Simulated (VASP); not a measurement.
# AlB3P4 (I4/mmm) in VASP: further runs, part 2 of 2

VASP 6.6.1. Earlier steps stand in the parts before.

### 3 Relaxation of cell and atoms, PBE

This run uses another cell than the first one, of 14.17 Å³/atom, 1.102 times its volume.

INCAR

```
PREC = Normal
ENCUT = 520
EDIFF = 1E-4
ISMEAR = 0
SIGMA = 0.15
LREAL = False
LASPH = True
NELM = 60
ALGO = Fast
ISIF = 3
LWAVE = False
LCHARG = False
GGA = PE
IBRION = 2
NSW = 24
EDIFFG = -0.08
```

KPOINTS

```
regular mesh
0
Gamma
  3 3 3
```

POSCAR

```
AlB3P4
1.0
    4.8400000000      0.0000000000      0.0000000000
    0.0000000000      4.8400000000      0.0000000000
    0.0000000000      0.0000000000      4.8400000000
Al B P
1 3 4
Direct
    0.0000000000      0.0000000000      0.0000000000
    0.5000000000      0.5000000000      0.0000000000
    0.5000000000      0.0000000000      0.5000000000
    0.0000000000      0.5000000000      0.5000000000
    0.7320000000      0.2680000000      0.7320000000
    0.7320000000      0.7320000000      0.2680000000
    0.2680000000      0.7320000000      0.7320000000
    0.2680000000      0.2680000000      0.2680000000
```

Potentials or basis: VASP PAW PBE potentials, release 64 (Al, B, P).

Run with:

```
$ cat potpaw_PBE.64/Al/POTCAR potpaw_PBE.64/B/POTCAR potpaw_PBE.64/P/POTCAR > POTCAR
$ mpirun -np 4 vasp_std > vasp.out
```

OUTCAR:

```text
PREC = Normal
   ENCUT = 520
   EDIFF = 1E-4
   ISMEAR = 0
   LREAL = False
   LASPH = True
   NELM = 60
   ISIF = 3
   GGA = PE
   IBRION = 2
   NSW = 24
   EDIFFG = -0.08

 ion  position               nearest neighbor table
   1  0.000  0.000  0.000-   5 2.25   6 2.25   7 2.25   8 2.25
   2  0.500  0.500  0.000-   5 2.05   6 2.05   7 2.05   8 2.05
   3  0.500  0.000  0.500-   5 2.05   6 2.05   7 2.05   8 2.05
   4  0.000  0.500  0.500-   5 2.05   6 2.05   7 2.05   8 2.05
   5  0.732  0.268  0.732-   2 2.05   3 2.05   4 2.05   1 2.25
   6  0.732  0.732  0.268-   2 2.05   3 2.05   4 2.05   1 2.25
   7  0.268  0.732  0.732-   2 2.05   3 2.05   4 2.05   1 2.25
   8  0.268  0.268  0.268-   2 2.05   3 2.05   4 2.05   1 2.25

  LATTYP: Found a simple cubic cell.
 ALAT       =     4.8400000000

  Lattice vectors:

 A1 = (   4.8400000000,   0.0000000000,   0.0000000000)
 A2 = (   0.0000000000,   4.8400000000,   0.0000000000)
 A3 = (   0.0000000000,   0.0000000000,   4.8400000000)

Analysis of symmetry for initial positions (statically):
=====================================================================
 Subroutine PRICEL returns:
 Original cell was already a primitive cell.

 Routine SETGRP: Setting up the symmetry group for a
 simple cubic supercell.

 Subroutine GETGRP returns: Found 24 space group operations
 (whereof 24 operations were pure point group operations)
 out of a pool of 48 trial point group operations.

The static configuration has the point symmetry T_d .

Analysis of symmetry for dynamics (positions and initial velocities):
=====================================================================
 Subroutine PRICEL returns:
 Original cell was already a primitive cell.

 Routine SETGRP: Setting up the symmetry group for a
 simple cubic supercell.

 Subroutine GETGRP returns: Found 24 space group operations
 (whereof 24 operations were pure point group operations)
 out of a pool of 48 trial point group operations.

The dynamic configuration has the point symmetry T_d .

 Subroutine INISYM returns: Found 24 space group operations
 (whereof 24 operations are pure point group operations),
 and found     1 'primitive' translations

----------------------------------------------------------------------------------------

                                     Primitive cell

  volume of cell :     113.3799

  direct lattice vectors                    reciprocal lattice vectors
     4.840000000  0.000000000  0.000000000     0.206611570  0.000000000  0.000000000
     0.000000000  4.840000000  0.000000000     0.000000000  0.206611570  0.000000000
     0.000000000  0.000000000  4.840000000     0.000000000  0.000000000  0.206611570

  length of vectors
     4.840000000  4.840000000  4.840000000     0.206611570  0.206611570  0.206611570

  position of ions in fractional coordinates (direct lattice)
     0.000000000  0.000000000  0.000000000
     0.500000000  0.500000000  0.000000000
     0.500000000  0.000000000  0.500000000
     0.000000000  0.500000000  0.500000000
     0.732000000  0.268000000  0.732000000
     0.732000000  0.732000000  0.268000000
     0.268000000  0.732000000  0.732000000
     0.268000000  0.268000000  0.268000000

  ion indices of the primitive-cell ions
   primitive index   ion index
                 1           1
                 2           2
                 3           3
                 4           4
                 5           5
                 6           6
                 7           7
                 8           8

----------------------------------------------------------------------------------------

 KPOINTS: regular mesh

Automatic generation of k-mesh.
 Grid dimensions read from file:
 generate k-points for:    3    3    3

 Generating k-lattice:

  Cartesian coordinates                     Fractional coordinates (reciprocal lattice)
     0.068870523  0.000000000  0.000000000     0.333333333  0.000000000  0.000000000
     0.000000000  0.068870523  0.000000000     0.000000000  0.333333333  0.000000000
     0.000000000  0.000000000  0.068870523     0.000000000  0.000000000  0.333333333

  Length of vectors
     0.068870523  0.068870523  0.068870523

  Shift w.r.t. Gamma in fractional coordinates (k-lattice)
     0.000000000  0.000000000  0.000000000

 Subroutine IBZKPT returns following result:
 ===========================================

 Found      4 irreducible k-points:

 Following reciprocal coordinates:
            Coordinates               Weight
  0.000000  0.000000  0.000000      1.000000
  0.333333  0.000000  0.000000      6.000000
  0.333333  0.333333  0.000000     12.000000
  0.333333  0.333333  0.333333      8.000000
   k-points           NKPTS =      4   k-points in BZ     NKDIM =      4   number of bands    NBANDS=     24
   number of dos      NEDOS =    301   number of ions     NIONS =      8
   total plane-waves  NPLWV =  21952
   dimension x,y,z NGX =    28 NGY =   28 NGZ =   28
   dimension x,y,z NGXF=    56 NGYF=   56 NGZF=   56
   ions per type =               1   3   4
   NGX,Y,Z   is equivalent  to a cutoff of   9.62,  9.62,  9.62 a.u.
   NGXF,Y,Z  is equivalent  to a cutoff of  19.24, 19.24, 19.24 a.u.
 SYSTEM =  unknown system
   PREC   = normal    normal or accurate (medium, high low for compatibility)
   ISTART =      0    job   : 0-new  1-cont  2-samecut
   ICHARG =      2    charge: 1-file 2-atom 10-const
   ISPIN  =      1    spin polarized calculation?
   LNONCOLLINEAR =      F non collinear calculations
   LSORBIT =      F    spin-orbit coupling
   LASPH  =      T    aspherical Exc in radial PAW
   ENCUT  =  520.0 eV  38.22 Ry    6.18 a.u.   9.00  9.00  9.00*2*pi/ulx,y,z
   NELM   =     60;   NELMIN=  2; NELMDL= -5     # of ELM steps
   EDIFF  = 0.1E-03   stopping-criterion for ELM
   LREAL  =      F    real-space projection
   EDIFFG = -.8E-01   stopping-criterion for IOM
   NSW    =     24    number of steps for IOM
   IBRION =      2    ionic relax: 0-MD 1-quasi-New 2-CG
   NFREE  =      1    steps in history (QN), initial steepest desc. (CG)
   ISIF   =      3    stress and relaxation
   ISYM   =      2    0-nonsym 1-usesym 2-fastsym
   POTIM  = 0.5000    time-step for ionic-motion
   TEBEG  =    0.0;   TEEND  =   0.0 temperature during run
   PSTRESS=    0.0 pullay stress
   NELECT =      32.0000    total number of electrons
   NUPDOWN=      -1.0000    fix difference up-down
   EMIN   =  10.00;   EMAX   =-10.00  energy-range for DOS
   EFERMI =   0.00;   METHOD = LEGACY
   ISMEAR =     0;   SIGMA  =   0.15  broadening in eV -4-tet -1-fermi 0-gaus
   EFERMI_NEDOS =   21; number of points for ismear=-14 and -15
   IALGO  =     68    algorithm
   IMIX   =      4    mixing-type and parameters
     AMIX     =   0.40;   BMIX     =  1.00
     AMIX_MAG =   1.60;   BMIX_MAG =  1.00
  volume/ion in A,a.u.               =      14.17        95.64
  Fermi-wavevector in a.u.,A,eV,Ry     =   1.073856  2.029294 15.689791  1.153167
  Thomas-Fermi vector in A             =   2.209668
   LORBIT       =      0    0 simple, 1 ext, 2 COOP (PROOUT), +10 PAW based schemes
   GGA     = PE    functional components
   LHFCALC =     F    Hartree Fock is set to
   AEXX    =    0.0000 exact exchange contribution
   IVDW    =     0    specifies the selected vdW correction
   LEPSILON=     F    determine dielectric tensor
   LRPA    =     F    only Hartree local field effects (RPA)
 conjugate gradient relaxation of ions
 non-spin polarized calculation
 RMM-DIIS sequential band-by-band and
 Gauss-broadening in eV      SIGMA  =   0.15
  energy-cutoff  :      520.00
  volume of cell :      113.38
 maximum number of plane-waves:      3058
   NGX = 17   NGY = 17   NGZ = 17

--------------------------------------- Ionic step        1  -------------------------------------------

 number of electron      31.9999992 magnetization

 Free energy of the ion-electron system (eV)
  ---------------------------------------------------
  ext. energy  EPLUGINS =         0.00000000
  ---------------------------------------------------
  free energy    TOTEN  =       -47.01388532 eV

  energy without entropy =      -47.01388516  energy(sigma->0) =      -47.01388524

------------------------ aborting loop because EDIFF is reached ----------------------------------------

  FORCE on cell =-STRESS in cart. coord.  units (eV):
  Direction    XX          YY          ZZ          XY          YZ          ZX
  --------------------------------------------------------------------------------------
  -------------------------------------------------------------------------------------
  Total       -1.3085756     -1.3085756     -1.3085756      0.0000000     -0.0000000      0.0000000
  in kB      -18.4915500    -18.4915500    -18.4915500      0.0000000     -0.0000000      0.0000000
  external PRESSURE =     -18.4915500 kB  Pullay stress =       0.0000000 kB
[... 69 lines left out ...]
  energy  without entropy=      -47.0211940195  energy(sigma->0) =      -47.02119421

--------------------------------------- Ionic step        3  -------------------------------------------

 number of electron      31.9999984 magnetization

 Free energy of the ion-electron system (eV)
  ---------------------------------------------------
  ext. energy  EPLUGINS =         0.00000000
  ---------------------------------------------------
  free energy    TOTEN  =       -47.02444145 eV

  energy without entropy =      -47.02444116  energy(sigma->0) =      -47.02444131

 E-fermi :   7.1779     XC(G=0): -10.3129

 val. band max:        6.6785486566   @ k =   0.0000   0.0000   0.0000
 cond. band min:       7.6530817671   @ k =   0.0000   0.0000   0.0000
 fundamental gap:      0.9745331104
 Fermi energy:         7.1779427613

 k-point     1 :       0.0000    0.0000    0.0000
  band No.  band energies     occupation
      1      -7.8083      2.00000
      2      -3.7416      2.00000
      3      -3.7416      2.00000
      4      -3.7416      2.00000
      5      -1.7515      2.00000
      6      -1.7515      2.00000
[... 132 lines left out ...]
  FREE ENERGIE OF THE ION-ELECTRON SYSTEM (eV)
  ---------------------------------------------------
  free  energy   TOTEN  =       -47.0244414463 eV

  energy  without entropy=      -47.0244411640  energy(sigma->0) =      -47.02444131

 reached required accuracy - stopping structural energy minimisation
```

It took 8 s on 4 MPI ranks of Intel Xeon Platinum 8488C (Sapphire Rapids), shared host; peak memory 0.11 GiB.

What came out:

* Free energy: -47.0244 eV
* Relaxed volume: 13.95 Å³/atom
* Relaxed cell: a = 4.815 Å, b = 4.815 Å, c = 4.815 Å, α = 90.00°, β = 90.00°, γ = 90.00°
* Space group after relaxing (to 0.05 Å): P-43m (No. 215)
* Energy gained by relaxing: 1.3 meV/atom
* Ionic steps: 3
* Pressure after relaxing: 0.1 GPa
* Largest force after relaxing: 0.049 eV/Å
* Band gap on the k mesh: 0.97 eV, direct

Forces in eV/Å, atoms in the order of the input:
```
Al   0.000  0.000  0.000
B    0.000  0.000  0.000
B    0.000  0.000  0.000
B    0.000  0.000  0.000
P   -0.028  0.028 -0.028
P   -0.028 -0.028  0.028
P    0.028 -0.028 -0.028
P    0.028  0.028  0.028
```

Step by step:
```tsv
step	energy change (eV)	largest force (eV/Å)	pressure (GPa)	volume (Å³)
1	0.0000	0.0484	-1.85	113.38
2	-0.0073	0.0475	1.12	110.72
3	-0.0106	0.0486	0.09	111.64
```

Final structure:
```
Al B P
1.0
     4.81509    0.00000    0.00000
     0.00000    4.81509    0.00000
     0.00000    0.00000    4.81509
Al B P
1 3 4
Direct
  0.00000 0.00000 0.00000
  0.50000 0.50000 0.00000
  0.50000 0.00000 0.50000
  0.00000 0.50000 0.50000
  0.73182 0.26818 0.73182
  0.73182 0.73182 0.26818
  0.26818 0.73182 0.73182
  0.26818 0.26818 0.26818
```

Caveat: the k mesh is coarse (spacing up to 0.43 Å⁻¹), so the values aren't converged; an odd mesh through Γ misses points on the zone boundary, where band edges often lie; the relaxation stopped at a loose force limit of 0.08 eV/Å, so its end isn't a converged minimum.

### 4 Relaxation of cell and atoms, PBE

This run uses another cell than the first one, of 14.82 Å³/atom, 1.152 times its volume.

Changes to INCAR since step 3:

```diff
@@ -16 +16,2 @@
 EDIFFG = -0.08
+KPAR = 4
```

KPOINTS

```
regular mesh
0
Gamma
  3 3 4
```

POSCAR

```
AlB3P4
1.0
    3.4622311900     -4.9063435200      0.0000000000
    3.4622311900      4.9063435200      0.0000000000
    0.0000000000      0.0000000000      3.4897330400
Al B P
1 3 4
Direct
    0.5000000000      0.5000000000      0.0000000000
    0.0000000000      0.5000000000      0.5000000000
    0.5000000000      0.0000000000      0.5000000000
    0.0000000000      0.0000000000      0.0000000000
    0.2444260000      0.7555740000      0.0000000000
    0.7599080200      0.7599080200      0.5000000000
    0.2400919800      0.2400919800      0.5000000000
    0.7555740000      0.2444260000      0.0000000000
```

Run with:

```
$ cat potpaw_PBE.64/Al/POTCAR potpaw_PBE.64/B/POTCAR potpaw_PBE.64/P/POTCAR > POTCAR
$ mpirun -np 4 vasp_std > vasp.out
```

Wall time 33 s (4 MPI ranks of Intel Xeon Platinum 8488C (Sapphire Rapids), shared host); peak memory 0.17 GiB.

It converged, with:

```yaml
Free_energy: -40.7586 eV
Relaxed_volume: 11.86 Å³/atom
Relaxed_cell: a = 5.583 Å, b = 5.583 Å, c = 3.195 Å, α = 90.00°, β = 90.00°, γ = 107.62°
Space_group_after_relaxing_to_0.05_Å: Cmmm (No. 65)
Energy_gained_by_relaxing: 270.8 meV/atom
Ionic_steps: 8
Pressure_after_relaxing: -0.3 GPa
Largest_force_after_relaxing: 0.053 eV/Å
Band_gap_on_the_k_mesh: none (metal or under the smearing width)
```

Forces in eV/Å, atoms in the order of the input:
```
Al   0.000  0.000  0.000
B    0.000  0.000  0.000
B    0.000  0.000  0.000
B    0.000  0.000  0.000
P    0.000  0.053  0.000
P   -0.044  0.000  0.000
P    0.044  0.000  0.000
P    0.000 -0.053  0.000
```

Stress tensor (GPa, compression positive):
```
 0.90  0.00  0.00
 0.00 -0.97  0.00
 0.00  0.00 -0.75
```

Step by step:
```csv
step,energy change (eV),largest force (eV/Å),pressure (GPa),volume (Å³)
1,0.0000,1.2548,-18.47,118.56
2,-1.9013,1.4612,5.50,91.58
3,-1.9236,1.4879,2.35,93.57
4,-2.1430,0.1435,2.47,93.02
5,-2.1430,0.1347,2.50,93.01
6,-2.1596,0.0725,-1.03,95.44
7,-2.1608,0.0833,-0.38,94.94
8,-2.1664,0.0528,-0.28,94.91
```

Final structure:
```yaml
crystal:
  lattice:
    - [3.29651, -4.50573, 0.00000]
    - [3.29651, 4.50573, 0.00000]
    - [0.00000, 0.00000, 3.19509]
  atoms:
    - { symbol: Al, position: [0.50000, 0.50000, 0.00000] }
    - { symbol: B, position: [0.00000, 0.50000, 0.50000] }
    - { symbol: B, position: [0.50000, 0.00000, 0.50000] }
    - { symbol: B, position: [0.00000, 0.00000, 0.00000] }
    - { symbol: P, position: [0.23095, 0.76905, 0.00000] }
    - { symbol: P, position: [0.77872, 0.77872, 0.50000] }
    - { symbol: P, position: [0.22128, 0.22128, 0.50000] }
    - { symbol: P, position: [0.76905, 0.23095, 0.00000] }
```

Levels at points of the mesh, in eV from the Fermi level:
```tsv
k point	band 14	band 15	band 16	band 17	band 18	band 19
(0.00, 0.00, 0.00)	0.19	0.43	0.79	1.07	1.09	1.58
(0.00, 0.00, 0.50)	-4.74	-1.06	-0.27	1.43	1.67	2.67
```

Caveat: the k mesh is coarse (spacing up to 0.45 Å⁻¹), so the values aren't converged; the volume moved by over 15 % at a fixed basis, so the end points are rough; the relaxation stopped at a loose force limit of 0.08 eV/Å, so its end isn't a converged minimum.

### 5 The runs side by side

| k mesh | gap on the mesh (eV) | pressure (GPa) | relaxed volume (Å³/atom) | largest force (eV/Å) |
| --- | --- | --- | --- | --- |
| 4 × 4 × 4 | none | -0.2 | 12.04 | 0.08 |
| 3 × 3 × 3 | 0.97 | 0.1 | 13.95 | 0.05 |
| 3 × 3 × 4 | none | -0.3 | 11.86 | 0.05 |

Alike in all rows: task relaxation of cell and atoms; level PBE; potentials or basis VASP PAW PBE potentials, release 64 (Al, B, P); no spin polarisation; cell relaxed; cutoff (eV) 520; smearing gaussian 0.15 eV; the mesh is coarse, so values aren't converged.

Caveats: all runs use coarse meshes; the relaxation stopped at a loose force limit of 0.08 eV/Å, so its end isn't a converged minimum; an odd mesh through Γ misses points on the zone boundary, where band edges often lie (some runs); the volume moved by over 15 % at a fixed basis, so the end points are rough (some runs).

Total energies depend on the potentials used, so only differences within one code and one set of settings carry meaning.
